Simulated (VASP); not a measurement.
VASP ran on this input.

INCAR:
```
SYSTEM = Te2Pd
PREC = Accurate
ENCUT = 400
EDIFF = 1E-6
NELM = 100
ALGO = Normal
LREAL = .FALSE.
LASPH = .TRUE.
ISMEAR = 1
SIGMA = 0.8
GGA = PE
LMAXMIX = 4
LWAVE = .FALSE.
LCHARG = .FALSE.
ISIF = 2
```

File POSCAR:
```
Te2Pd
1
    4.0700900000     0.0000000000     0.0000000000
   -2.0350450000     3.5248010000     0.0000000000
    0.0000000000     0.0000000000     5.2330800000
Te Pd
2 1
Direct
  0.3333330000   0.6666670000   0.2610900000
  0.6666670000   0.3333330000   0.7389100000
  0.0000000000   0.0000000000   0.0000000000
```

KPOINTS:
```
Automatic mesh
0
Gamma
7 7 5
0 0 0
```

POTCAR, in this order: Te Pd (PBE.64 set). Program: vasp_std.

### Question
What happens when VASP runs on this input?

### Answer
There is a fault: SIGMA is far too large. The run ends without an error. Against the sound run, the energy per atom (σ→0) decreases by 0.001 eV/atom; the pressure drops by 0.17 GPa.

standard output:
```
 POSCAR found type information on POSCAR TePd
 POSCAR found :  2 types and       3 ions
 Reading from existing POTCAR
 Reading from existing POTCAR
 LDA part: xc-table for (Slater+PW92), standard interpolation
 POSCAR, INCAR and KPOINTS ok, starting setup
 WAVECAR not read
 entering main loop
       N       E                     dE             d eps       ncg     rms          rms(c)
DAV:   1     0.954822991898E+02    0.95482E+02   -0.79490E+03   960   0.997E+02
DAV:   2    -0.913484315845E+01   -0.10462E+03   -0.10241E+03  1233   0.204E+02
DAV:   3    -0.126533611818E+02   -0.35185E+01   -0.34978E+01  1107   0.415E+01
DAV:   4    -0.127015770877E+02   -0.48216E-01   -0.48209E-01  1376   0.500E+00
DAV:   5    -0.127020371613E+02   -0.46007E-03   -0.46007E-03  1198   0.385E-01    0.110E+01
DAV:   6    -0.125838023215E+02    0.11823E+00   -0.12449E+00   995   0.125E+01    0.697E+00
DAV:   7    -0.125273330705E+02    0.56469E-01   -0.57191E-01   974   0.943E+00    0.334E+00
DAV:   8    -0.124908633968E+02    0.36470E-01   -0.13646E-01   988   0.423E+00    0.741E-01
DAV:   9    -0.124909351869E+02   -0.71790E-04   -0.66790E-03  1149   0.640E-01    0.438E-01
DAV:  10    -0.124908657136E+02    0.69473E-04   -0.20914E-03  1107   0.390E-01    0.885E-02
DAV:  11    -0.124907972089E+02    0.68505E-04   -0.31006E-04  1072   0.179E-01    0.313E-02
DAV:  12    -0.124908037225E+02   -0.65136E-05   -0.24666E-05  1135   0.333E-02    0.194E-02
DAV:  13    -0.124908044684E+02   -0.74591E-06   -0.79950E-06  1044   0.279E-02
   1 F= -.12490804E+02 E0= -.12503054E+02  d E =0.367476E-01
```

**OUTCAR**
```
------------------------ aborting loop because EDIFF is reached ----------------------------------------
  FORCE on cell =-STRESS in cart. coord.  units (eV):
  Direction    XX          YY          ZZ          XY          YZ          ZX
  --------------------------------------------------------------------------------------
  Total        0.5733660      0.5733659      0.2541392      0.0000000      0.0000000      0.0000000
  in kB       12.2361995     12.2361972      5.4235830      0.0000000      0.0000000      0.0000000
  external PRESSURE =       9.9653266 kB  Pullay stress =       0.0000000 kB
  volume of cell :       75.08
      direct lattice vectors                 reciprocal lattice vectors
     4.070090000  0.000000000  0.000000000     0.245694813  0.141851980  0.000000000
    -2.035045000  3.524801000  0.000000000     0.000000000  0.283703959  0.000000000
     0.000000000  0.000000000  5.233080000     0.000000000  0.000000000  0.191092053
  FREE ENERGIE OF THE ION-ELECTRON SYSTEM (eV)
  ---------------------------------------------------
  free  energy   TOTEN  =       -12.4908044684 eV

  energy  without entropy=      -12.5275520569  energy(sigma->0) =      -12.50305366
```
(Selected blocks of OUTCAR.)

To mend it, set SIGMA = 0.1.

The mended run (PBE GGA, plane waves, VASP's PBE PAW potentials (set 64)) converges, and its OSZICAR ends with
```
   1 F= -.12498976E+02 E0= -.12499025E+02  d E =0.148224E-03
```

The structure comes from a computed database's Te2Pd entry (P-3m1); how it stands against other phases isn't given here. The cell was not relaxed at this level.
